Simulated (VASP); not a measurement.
# LaAs (F-43m) in VASP: a series of runs, part 2 of 2

VASP 6.6.1.

## (4) Single point, r2SCAN

POSCAR

```
LaAs
1.0
    0.0000000000      3.4001315601      3.4001315601
    3.4001315601      0.0000000000      3.4001315601
    3.4001315601      3.4001315601      0.0000000000
La As
1 1
Direct
    0.0000000000      0.0000000000      0.0000000000
    0.2500000000      0.2500000000      0.2500000000
```

INCAR.step1

```
SYSTEM = LaAs
ALGO = Normal
EDIFF = 1E-5
ENCUT = 550
GGA = PE
GGA_COMPAT = .FALSE.
ISMEAR = 1
LASPH = .TRUE.
LCHARG = .FALSE.
LMAXMIX = 6
LREAL = .FALSE.
LWAVE = .TRUE.
NBANDS = 15
NELM = 200
PREC = Accurate
SIGMA = 0.2
```

INCAR.step2

```
SYSTEM = LaAs
ALGO = Normal
EDIFF = 1E-6
ENCUT = 550
GGA_COMPAT = .FALSE.
ISIF = 2
ISMEAR = 1
ISTART = 1
LASPH = .TRUE.
LCHARG = .FALSE.
LMAXMIX = 6
LMIXTAU = .TRUE.
LREAL = .FALSE.
LWAVE = .FALSE.
METAGGA = R2SCAN
NBANDS = 15
NELM = 200
PREC = Accurate
SIGMA = 0.2
```

KPOINTS

```
k-points
0
G
  4 4 4
  0 0 0
```

Potentials or basis: VASP PAW PBE potentials, release 64 (La, As).

Command:

```sh
$ cat potpaw_PBE.64/La/POTCAR potpaw_PBE.64/As/POTCAR > POTCAR
$ cp INCAR.step1 INCAR
$ mpirun -np 1 vasp_std > vasp.out
$ cp INCAR.step2 INCAR
$ mpirun -np 1 vasp_std > vasp.out
```

OUTCAR:

```text
SYSTEM = LaAs
   EDIFF = 1E-6
   ENCUT = 550
   ISIF = 2
   ISMEAR = 1
   ISTART = 1
   LASPH = .TRUE.
   LREAL = .FALSE.
   METAGGA = R2SCAN
   NELM = 200
   PREC = Accurate

 ion  position               nearest neighbor table
   1  0.000  0.000  0.000-   2 2.94   2 2.94   2 2.94   2 2.94
   2  0.250  0.250  0.250-   1 2.94   1 2.94   1 2.94   1 2.94

  LATTYP: Found a face centered cubic cell.
 ALAT       =     6.8002631202

  Lattice vectors:

 A1 = (   0.0000000000,   3.4001315601,   3.4001315601)
 A2 = (   3.4001315601,   0.0000000000,   3.4001315601)
 A3 = (   3.4001315601,   3.4001315601,   0.0000000000)

Analysis of symmetry for initial positions (statically):
=====================================================================
 Subroutine PRICEL returns:
 Original cell was already a primitive cell.

 Routine SETGRP: Setting up the symmetry group for a
 face centered cubic supercell.

 Subroutine GETGRP returns: Found 24 space group operations
 (whereof 24 operations were pure point group operations)
 out of a pool of 48 trial point group operations.

The static configuration has the point symmetry T_d .

[... 156 lines left out ...]
      4     -13.2953      2.00000
      5      -6.2712      2.00000
      6       1.8739      2.00000
      7       1.8739      2.00000
      8       1.8739      2.00000
      9       5.0393     -0.00000
     10       6.1840     -0.00000
     11       6.1840     -0.00000
     12       6.1840     -0.00000
     13       6.3589     -0.00000
     14       6.3589     -0.00000
[... 113 lines left out ...]
      2     -13.5532      2.00000
      3     -13.4082      2.00000
      4     -13.3746      2.00000
      5      -5.5901      2.00000
      6       1.9319      2.00000
      7       2.1133      2.00000
      8       3.0610      1.97768
      9       4.7450     -0.00000
     10       5.9088     -0.00000
     11       6.1028     -0.00000
     12       6.1849     -0.00000
     13       6.2600     -0.00000
     14       6.3349     -0.00000
     15       6.4274     -0.00000

------------------------ aborting loop because EDIFF is reached ----------------------------------------

  FORCE on cell =-STRESS in cart. coord.  units (eV):
  Direction    XX          YY          ZZ          XY          YZ          ZX
  --------------------------------------------------------------------------------------
  -------------------------------------------------------------------------------------
  Total       -0.0501754     -0.0501754     -0.0501754     -0.0000000      0.0000000      0.0000000
  in kB       -1.0225495     -1.0225495     -1.0225495     -0.0000000      0.0000000      0.0000000
  external PRESSURE =      -1.0225495 kB  Pullay stress =       0.0000000 kB

 VOLUME and BASIS-vectors are now :
 -----------------------------------------------------------------------------
  energy-cutoff  :      550.00
  volume of cell :       78.62
      direct lattice vectors                 reciprocal lattice vectors
     0.000000000  3.400131560  3.400131560    -0.147053133  0.147053133  0.147053133
     3.400131560  0.000000000  3.400131560     0.147053133 -0.147053133  0.147053133
     3.400131560  3.400131560  0.000000000     0.147053133  0.147053133 -0.147053133

 POSITION                                       TOTAL-FORCE (eV/Angst)
 -----------------------------------------------------------------------------------
      0.00000      0.00000      0.00000         0.000000      0.000000      0.000000
      1.70007      1.70007      1.70007        -0.000000     -0.000000     -0.000000
 -----------------------------------------------------------------------------------
    total drift:                               -0.000000     -0.000000     -0.000000

  FREE ENERGIE OF THE ION-ELECTRON SYSTEM (eV)
  ---------------------------------------------------
  free  energy   TOTEN  =       -47.1200265709 eV

  energy  without entropy=      -47.1222601604  energy(sigma->0) =      -47.12077110
```

OUTCAR.step1:

```text
SYSTEM = LaAs
   EDIFF = 1E-5
   ENCUT = 550
   GGA = PE
   ISMEAR = 1
   LASPH = .TRUE.
   LREAL = .FALSE.
[... 346 lines left out ...]
      0.00000      0.00000      0.00000        -0.000000     -0.000000     -0.000000
      1.70007      1.70007      1.70007         0.000000      0.000000      0.000000
 -----------------------------------------------------------------------------------
    total drift:                               -0.000000     -0.000000     -0.000000

  FREE ENERGIE OF THE ION-ELECTRON SYSTEM (eV)
  ---------------------------------------------------
  free  energy   TOTEN  =       -11.7298164905 eV

  energy  without entropy=      -11.7320523312  energy(sigma->0) =      -11.73056177
```

OSZICAR.step1:

```text
N       E                     dE             d eps       ncg     rms          rms(c)
DAV:   1     0.145636262726E+03    0.14564E+03   -0.57572E+03   240   0.127E+03
DAV:   2     0.316172370024E+01   -0.14247E+03   -0.13108E+03   319   0.184E+02
DAV:   3    -0.117799024326E+02   -0.14942E+02   -0.14726E+02   366   0.105E+02
DAV:   4    -0.123905068323E+02   -0.61060E+00   -0.60968E+00   415   0.160E+01
DAV:   5    -0.124068607956E+02   -0.16354E-01   -0.16341E-01   333   0.286E+00    0.398E+00
DAV:   6    -0.117736036951E+02    0.63326E+00   -0.18914E+00   339   0.553E+00    0.223E+00
DAV:   7    -0.117150786560E+02    0.58525E-01   -0.29353E-01   394   0.286E+00    0.108E+00
DAV:   8    -0.117275011177E+02   -0.12422E-01   -0.56623E-02   424   0.213E+00    0.317E-01
DAV:   9    -0.117296633370E+02   -0.21622E-02   -0.99743E-03   464   0.112E+00    0.134E-01
DAV:  10    -0.117295903287E+02    0.73008E-04   -0.15871E-03   384   0.288E-01    0.692E-02
DAV:  11    -0.117298018171E+02   -0.21149E-03   -0.30565E-04   296   0.976E-02    0.944E-03
DAV:  12    -0.117298151923E+02   -0.13375E-04   -0.36275E-05   378   0.368E-02    0.493E-03
DAV:  13    -0.117298164905E+02   -0.12983E-05   -0.71421E-06   229   0.128E-02
   1 F= -.11729816E+02 E0= -.11730562E+02  d E =0.223584E-02
```

Wall time 73 s (1 thread of Intel Xeon 8481C, shared host); peak memory 0.27 GiB.

What came out:

- Free energy: -47.1200 eV
- Pressure: -0.1 GPa
- Band gap on the k mesh: 1.68 eV

Caveat: the structure was generated, so it needn't be the stable form of LaAs; the PAW data sets were made with another functional, which shifts forces and pressure a little; spin-orbit coupling is left out, which moves the levels of the heavy elements. A k mesh can miss the band edges.

## (5) Single point, LDA

INCAR

```
PREC = Accurate
ENCUT = 500
EDIFF = 1E-6
ISMEAR = 0
SIGMA = 0.01
LREAL = False
LASPH = True
NELM = 200
ALGO = Normal
ISIF = 2
LWAVE = False
LCHARG = True
LELF = True
LVHAR = True
NBANDS = 15
GGA_COMPAT = False
LMAXMIX = 6
```

KPOINTS

```
regular mesh
0
Gamma
  4 4 4
```

POSCAR is that of step 4.

Potentials or basis: VASP PAW LDA potentials, release 64 (La, As).

Command:

```sh
$ cat potpaw_LDA.64/La/POTCAR potpaw_LDA.64/As/POTCAR > POTCAR
$ mpirun -np 1 vasp_std > vasp.out
```

Run time: 10 s. Hardware: 1 thread of Intel Xeon 8481C, shared host; peak memory 0.18 GiB.

The run converged. Its results:

- Free energy: -12.8267 eV
- Pressure: -2.6 GPa
- Band gap on the k mesh: 1.33 eV

Levels at points of the mesh, in eV from the valence-band top:
| k point | band 5 | band 6 | band 7 | band 8 | band 9 | band 10 | band 11 | band 12 |
| --- | --- | --- | --- | --- | --- | --- | --- | --- |
| (0.00, 0.00, 0.00) | -9.05 | -1.16 | -1.16 | -1.16 | 1.36 | 2.41 | 2.41 | 2.41 |
| (0.50, 0.00, 0.00) | -8.57 | -1.21 | -0.79 | -0.79 | 2.13 | 2.30 | 2.32 | 2.32 |
| (0.50, 0.50, 0.00) | -8.40 | -1.90 | -0.02 | -0.02 | 1.40 | 2.27 | 2.37 | 2.44 |

Caveat: the structure was generated, so it needn't be the stable form of LaAs; spin-orbit coupling is left out, which moves the levels of the heavy elements.

## (6) Single point, PBE-based screened hybrid with 100 % exact exchange

POSCAR is that of step 5.

INCAR.step1

```
ALGO = Normal
EDIFF = 1E-5
ENCUT = 400
GGA = PE
GGA_COMPAT = F
ISIF = 2
ISMEAR = 0
LASPH = T
LCHARG = F
LMAXMIX = 6
LREAL = F
LWAVE = T
NBANDS = 15
NELM = 200
PREC = Accurate
SIGMA = 0.01
```

INCAR.step2

```
AEXX = 1.0
AGGAC = 1.0
ALDAC = 1.0
ALGO = Normal
EDIFF = 1E-6
ENCUT = 400
GGA = PE
GGA_COMPAT = F
HFSCREEN = 0.5
ISIF = 2
ISMEAR = 0
ISTART = 1
LASPH = T
LCHARG = F
LHFCALC = T
LMAXMIX = 6
LREAL = F
LWAVE = F
NBANDS = 15
NELM = 200
PREC = Accurate
PRECFOCK = Normal
SIGMA = 0.01
```

KPOINTS

```
k-points
0
Gamma
  4 4 4
```

Potentials or basis: VASP PAW PBE potentials, release 64 (La, As).

Command:

```sh
$ cat potpaw_PBE.64/La/POTCAR potpaw_PBE.64/As/POTCAR > POTCAR
$ cp INCAR.step1 INCAR
$ mpirun -np 1 vasp_std > vasp.out
$ cp INCAR.step2 INCAR
$ mpirun -np 1 vasp_std > vasp.out
```

Run time: 8 min. Hardware: 1 thread of Intel Xeon 8481C, shared host; peak memory 0.29 GiB.

It converged, with:

```
Free energy            : -15.1069 eV
Pressure               : -0.7 GPa
Band gap on the k mesh : 2.47 eV
```

Levels at points of the mesh, in eV from the valence-band top:
| k point | band 4 | band 5 | band 6 | band 7 | band 8 | band 9 | band 10 | band 11 | band 12 | band 13 |
| --- | --- | --- | --- | --- | --- | --- | --- | --- | --- | --- |
| (0.00, 0.00, 0.00) | -19.22 | -11.42 | -1.29 | -1.29 | -1.29 | 3.18 | 4.41 | 4.41 | 7.32 | 7.32 |
| (0.50, 0.00, 0.00) | -19.27 | -10.78 | -1.32 | -0.83 | -0.83 | 4.41 | 4.85 | 4.85 | 5.55 | 6.17 |
| (0.50, 0.50, 0.00) | -19.33 | -10.56 | -2.04 | -0.02 | -0.02 | 2.57 | 4.63 | 5.65 | 5.65 | 5.78 |

Caveat: the structure was generated, so it needn't be the stable form of LaAs; the PAW data sets were made with another functional, which shifts forces and pressure a little; spin-orbit coupling is left out, which moves the levels of the heavy elements. A k mesh can miss the band edges.

## (7) The runs side by side

| level | potentials or basis | cutoff (eV) | smearing | grid for exact exchange (PRECFOCK) | share of exact exchange | screening parameter | gap on the mesh (eV) | pressure (GPa) |
| --- | --- | --- | --- | --- | --- | --- | --- | --- |
| PBEsol | VASP PAW PBE potentials, release 64 (La, As) | 500 | gaussian 0.01 eV | - | - | - | 1.36 | -1.5 |
| r2SCAN | VASP PAW PBE potentials, release 64 (La, As) | 550 | methfessel-paxton 0.001 eV | - | - | - | 1.68 | -0.1 |
| r2SCAN | VASP PAW PBE potentials, release 64 (La, As) | 550 | methfessel-paxton 0.2 eV | - | - | - | 1.68 | -0.1 |
| LDA | VASP PAW LDA potentials, release 64 (La, As) | 500 | gaussian 0.01 eV | - | - | - | 1.33 | -2.6 |
| PBE-based screened hybrid with 100 % exact exchange | VASP PAW PBE potentials, release 64 (La, As) | 400 | gaussian 0.01 eV | Normal | 1 | 0.5 1/Å | 2.47 | -0.7 |

Alike in all rows: task single point; no spin polarisation; cell as given; k mesh 4 × 4 × 4.

Caveats: the structure was generated, so it needn't be the stable form of LaAs; spin-orbit coupling is left out, which moves the levels of the heavy elements; the PAW data sets were made with another functional, which shifts forces and pressure a little (at least some runs).

Absolute energies hang on the potentials; compare differences alone.
